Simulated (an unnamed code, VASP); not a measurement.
# Cross-check of BP between VASP and the unnamed code, part 2 of 2

Aim: how closely do two programs agree when they are given the same cell, functional and k mesh?  The cell comes out of the VASP series on this material, whose earlier steps may have relaxed, scaled or displaced it; both programs get it as it stands.

VASP 6.6.1 and the unnamed code.

So far. Step 2 (unnamed code: single point, PBE): The run ends at a pressure of 0.14 GPa. Step 3 (VASP: single point, PBE): The run ends at a pressure of -0.22 GPa.

### Step 6. VASP: band structure, PBE (continued)

Level of this step: PBE; plane waves and PAW (B, P) (VASP).

Numbers of over 12 decimals in the logs are rounded to 6 here.

Parts of OUTCAR (step 6):

```text
  Total       -2.0778684      1.5617532     -1.0183900      0.0000000      0.0000000      0.0000000
  in kB       -7.8898463      5.9301120     -3.8669149      0.0000000      0.0000000      0.0000000
  external PRESSURE =      -1.9422164 kB  Pullay stress =       0.0000000 kB

 POSITION                                       TOTAL-FORCE (eV/Angst)
 -----------------------------------------------------------------------------------
      0.00000      0.22882      8.33863        -0.000000     -0.007061      0.011413
      1.60763      2.24488      9.58712        -0.000000      0.002016      0.008043
      0.00000      4.51876     11.21698        -0.000000     -0.003395      0.008643
      1.60763      2.23424     12.81712         0.000000      0.008208      0.011334
      0.00000      4.50990     14.43053        -0.000000      0.008112      0.000000
      1.60763      2.23424     16.04393         0.000000      0.008208     -0.011334
      0.00000      4.51876     17.64407         0.000000     -0.003395     -0.008643
      1.60763      2.24488     19.27394        -0.000000      0.002016     -0.008043
      0.00000      0.22882     20.52242        -0.000000     -0.007061     -0.011413
      0.00000      3.35321      9.59301        -0.000000     -0.005461      0.022467
      1.60763      1.16890      7.85451        -0.000000     -0.005999      0.010690
      0.00000      3.37144     12.81940        -0.000000     -0.000523      0.009998
      1.60763      1.10522     11.19827        -0.000000      0.002549      0.006310
      0.00000      3.37144     16.04165        -0.000000     -0.000523     -0.009998
[...]
-----------------------------------------------------------------------------------
    total drift:                                0.000000     -0.003603      0.000002

  FREE ENERGIE OF THE ION-ELECTRON SYSTEM (eV)
  ---------------------------------------------------
  free  energy   TOTEN  =      -112.8051247695 eV

  energy  without entropy=     -112.8051247695  energy(sigma->0) =     -112.80512477

[... 3 further parts left out ...]
[key lines of the parts left out:]
E-fermi :   1.0382
```

### Step 7. The unnamed code: band structure, PBE

The same cell, functional, mesh and smearing now go to the unnamed code, which takes its cutoff from its data sets.

input.yaml reads:

```yaml
crystal:
  lattice:
    - [3.2152627814, 0.0, 0.0]
    - [0.0, 4.547068232, 0.0]
    - [0.0, 0.0, 28.8610511255]
  atoms:
    - { symbol: B, position: [0.0, 0.0503217989, 0.2889233155] }
    - { symbol: B, position: [0.5, 0.4936988494, 0.3321817777] }
    - { symbol: B, position: [0.0, 0.9937746009, 0.3886546647] }
    - { symbol: B, position: [0.5, 0.491357504, 0.4440975404] }
    - { symbol: B, position: [0.0, 0.9918257279, 0.5] }
    - { symbol: B, position: [0.5, 0.491357504, 0.5559024596] }
    - { symbol: B, position: [0.0, 0.9937746009, 0.6113453353] }
    - { symbol: B, position: [0.5, 0.4936988494, 0.6678182223] }
    - { symbol: B, position: [0.0, 0.0503217989, 0.7110766845] }
    - { symbol: P, position: [0.0, 0.7374440551, 0.3323859535] }
    - { symbol: P, position: [0.5, 0.2570657876, 0.272149236] }
    - { symbol: P, position: [0.0, 0.7414532654, 0.4441765165] }
    - { symbol: P, position: [0.5, 0.2430625975, 0.388006303] }
    - { symbol: P, position: [0.0, 0.7414532654, 0.5558234835] }
    - { symbol: P, position: [0.5, 0.2418173547, 0.5] }
    - { symbol: P, position: [0.0, 0.7374440551, 0.6676140465] }
    - { symbol: P, position: [0.5, 0.2430625975, 0.611993697] }
    - { symbol: P, position: [0.5, 0.2570657876, 0.727850764] }
hamiltonian:
  xc: pbe
  pseudopotentials: { kind: paw }
kpoints:
  mp_grid: { grid: [7, 5, 1] }
  band_path:
    path:
      - [0.0, 0.0, 0.0]
      - [0.07692, 0.0, 0.0]
      - [0.15385, 0.0, 0.0]
      - [0.26923, 0.0, 0.0]
      - [0.34615, 0.0, 0.0]
      - [0.42308, 0.0, 0.0]
      - [0.5, 0.0, 0.0]
      - [0.5, 0.07692, 0.0]
      - [0.5, 0.19231, 0.0]
      - [0.5, 0.26923, 0.0]
      - [0.5, 0.34615, 0.0]
      - [0.5, 0.46154, 0.0]
      - [0.5, 0.5, 0.0]
      - [0.42308, 0.5, 0.0]
      - [0.30769, 0.5, 0.0]
      - [0.23077, 0.5, 0.0]
      - [0.11538, 0.5, 0.0]
      - [0.03846, 0.5, 0.0]
      - [0.0, 0.5, 0.0]
      - [0.0, 0.38462, 0.0]
      - [0.0, 0.30769, 0.0]
      - [0.0, 0.23077, 0.0]
      - [0.0, 0.11538, 0.0]
      - [0.0, 0.03846, 0.0]
      - [0.03846, 0.03846, 0.0]
      - [0.11538, 0.11538, 0.0]
      - [0.19231, 0.19231, 0.0]
      - [0.30769, 0.30769, 0.0]
      - [0.38462, 0.38462, 0.0]
      - [0.5, 0.5, 0.0]
    npoints: 1
scf:
  occupations: { method: gaussian, width: 0.03 }
  n_extra_bands: 15
efield:
  axis: 3
  dipole_correction: true
  ramp_width: 0.04
output:
  forces: true
  eigenvalues: true
```

Command:

```console
$ dft run input.yaml --threads 8 --pin off --max-ram 18432MiB --backend cpu --events-out ev --progress --plain --runs-dir out
```

The log of the run:

```text
[...]
Crystal: 18 atoms, lattice volume = 421.949 Å³
Basis set: ecut = 420 eV, 8297 PW (Γ), exchange–correlation on 48×64×400 points (8 copies of the dense FFT grid, shifted against one another)
Bands: 51, of which v1, the nominal top of the filled ones, is band 36 counted from 1 (35 counted from 0)
Symmetry: 2 space group operations
[...]
k-point 0: bands = [... 32 lower, 1.5299, 1.5786, 1.7452, 1.8164, 3.4278, 3.6360, 3.7129, 4.1521, ... 11 higher]
  k-point 1: bands = [... 32 lower, 0.9593, 0.9920, 1.3940, 1.6215, 3.2820, 3.5826, 3.7933, 4.2119, ... 11 higher]
  k-point 2: bands = [... 32 lower, 0.2239, 0.2318, 1.0699, 1.1448, 3.0623, 3.2461, 4.0372, 4.7698, ... 11 higher]
  k-point 11: bands = [... 32 lower, -0.0530, -0.0321, 0.9904, 1.1319, 3.0411, 3.1789, 5.2101, 5.2904, ... 11 higher]
[key lines of the parts left out:]
SCF converged after 8 iterations
Free energy (F): -8208.444047 eV
Fermi energy:    2.092568 eV
Dipole field:    D = 0.000063 V/Å  (p = 0.000146 e·Å, saw-weighted, corrected)
Work function:   Φ+ = 5.2299 eV   Φ− = 5.2317 eV
```

The job ended after 19 s (8 threads of Arm Neoverse N1, shared host; peak memory 1.5 GiB; 2.5 min of CPU time).

### Step 8. Comparison

What differs besides the data sets and the points named for the pairs above, as far as they apply: the cutoff is 420 eV in the unnamed code and 360 eV in VASP (PREC = Normal, projectors in real space). Total energies have different zeros and are not compared.

Compared:

| quantity | unnamed code | VASP | difference |
| --- | --- | --- | --- |
| gap over the path points (eV) | 0.365 | 0.366 | -0.001 |

Levels at points of the path, from each program's valence-band top (eV; 4 filled, then empty):

| k (reciprocal lattice) | unnamed code | VASP |
| --- | --- | --- |
| 0.000 0.000 0.000 | -0.29 -0.24 -0.07 0.00 1.61 1.82 1.90 | -0.28 -0.24 -0.07 0.00 1.61 1.82 1.90 |
| 0.077 0.000 0.000 | -0.72 -0.54 -0.31 -0.21 1.84 2.19 2.19 | -0.71 -0.54 -0.31 -0.21 1.84 2.19 2.19 |
| 0.154 0.000 0.000 | -1.56 -1.28 -0.70 -0.53 1.83 2.13 2.77 | -1.56 -1.28 -0.70 -0.53 1.83 2.13 2.78 |
| 0.269 0.000 0.000 | -2.36 -1.61 -1.23 -0.94 1.51 1.68 2.10 | -2.35 -1.62 -1.23 -0.94 1.51 1.68 2.10 |
| 0.346 0.000 0.000 | -2.58 -1.81 -1.34 -1.10 1.04 1.24 1.69 | -2.58 -1.82 -1.34 -1.10 1.04 1.24 1.69 |
| 0.423 0.000 0.000 | -2.75 -2.09 -1.24 -1.07 0.58 0.70 1.68 | -2.74 -2.09 -1.25 -1.08 0.58 0.70 1.68 |
| 0.500 0.000 0.000 | -2.58 -2.35 -1.14 -0.98 0.36 0.42 1.56 | -2.58 -2.35 -1.16 -0.99 0.37 0.42 1.56 |
| 0.500 0.077 0.000 | -2.53 -2.34 -1.12 -0.96 0.40 0.50 1.73 | -2.53 -2.34 -1.14 -0.97 0.40 0.50 1.73 |
| 0.500 0.192 0.000 | -2.35 -2.31 -1.02 -0.87 0.63 0.78 2.25 | -2.35 -2.31 -1.04 -0.88 0.63 0.78 2.25 |
| 0.500 0.269 0.000 | -2.29 -2.18 -0.93 -0.79 0.88 1.00 2.73 | -2.29 -2.17 -0.95 -0.80 0.88 1.00 2.73 |

At this near-relaxed geometry the largest component of a force difference is 12 meV/Å. Among the levels compared (up to four filled and three empty ones at each point), filled levels agree within 14 meV and empty ones within 10 meV.

### Step 9. Summary of results

* difference in gap on the k mesh (single point, PBE): 0.0038 eV
* difference in gap over the path points (band structure, PBE): -9.0e-4 eV

What this shows: The difference in gap on the k mesh is 0.0038 eV (single point, PBE), within the 0.08 eV picked in this series as the mark of a large difference. For single point, PBE: no further run halves the difference in gap on the k mesh; only the unnamed code's side was varied. The all-electron run, which needs no data set, lies 0.0068 eV from VASP and 0.0030 eV from the unnamed code's PAW result, so it sides with the unnamed code. Differences of this kind measure data sets and numerical settings, not the functional's error against experiment.

[Lines on the potential files, build, host, timing and source positions are cut from VASP's logs without a mark.]

[Logs are printed without paths, hosts, clocks, repeated set-up lines and the standing remarks that a program may print on its own settings, such as how far it seeks lower states.]

[Hosts, paths, dates, database ids (printed as entryN), source tags and the programs' standing remarks are cut or masked in the printed files.]
